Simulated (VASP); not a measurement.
VASP runs on Ti share one base input (PBE GGA, plane waves, VASP's PBE PAW potentials (set 64)) and change the settings named in each case.

INCAR:
```
! general
SYSTEM  = Ti
PREC    = Accurate
ENCUT   = 300
LREAL   = .FALSE.
LASPH   = .TRUE.

! electronic loop
EDIFF   = 1E-6
NELM    = 100
ALGO    = Normal
LMAXMIX = 4

! smearing
ISMEAR  = 1
SIGMA   = 0.05

! functional
GGA     = PE

! ions
ISIF    = 2

! output
LWAVE   = .FALSE.
LCHARG  = .FALSE.
```

**POSCAR**
```
Ti
1
    2.9463660000     0.0000000000     0.0000000000
    0.0000000000     9.4799500000     0.0000000000
    0.0000000000     0.0000000000    14.2396000000
Ti
8
Direct
  0.7500000000   0.0000000000   0.4106790000
  0.7500000000   0.5000000000   0.4106790000
  0.2500000000   0.2500000000   0.4702240000
  0.2500000000   0.7500000000   0.3511330000
  0.2500000000   0.0000000000   0.5893140000
  0.2500000000   0.5000000000   0.5893140000
  0.7500000000   0.2500000000   0.6488670000
  0.7500000000   0.7500000000   0.5297690000
```

KPOINTS:
```
Automatic mesh
0
Gamma
7 3 1
0 0 0
```

POTCAR, in this order: Ti_sv (PBE.64 set). Program: vasp_std.

```csv
change,E(σ→0) (eV/atom),largest force (eV/Å),−TS (eV)
base run,-6.8689,0.931,-0.0007
SIGMA = 0.3,-6.8693,0.890,-0.0264
KPOINTS 8×3×1 Γ-centred mesh,-6.8735,0.808,-0.0024
ISYM = 0,-6.8689,0.931,-0.0007
"ISPIN = 2, MAGMOM = 0.25 0.25 0.25 0.25 0.25 0.25 0.25 0.25",-6.8769,0.852,0.0040
EDIFF = 1E-10,-6.8689,0.931,-0.0007
SIGMA = 0.03,-6.8688,0.932,-0.0015
```

The 7×3×1 mesh is not converged: on 8×3×1 the largest force goes from 0.931 to 0.808 eV/Å and the energy from -6.8689 to -6.8735 eV/atom. The changes with smearing and spin therefore hold for this mesh only. All runs but the one with ISPIN = 2 are without spin polarisation.

 

Energies of different potentials or functionals have different zeros.  The cell holds a wide vacuum, so values per volume refer to the whole cell.

Left out are runs that ran out of time, are held back, or changed the cell or the kind of run, fixed moments of cells without a moment, rows past the twelfth, gaps on odd meshes, pressures of charged cells and columns that move by less than the noise.

The cell is a sheet or thin cut with vacuum, built from a generated structure.
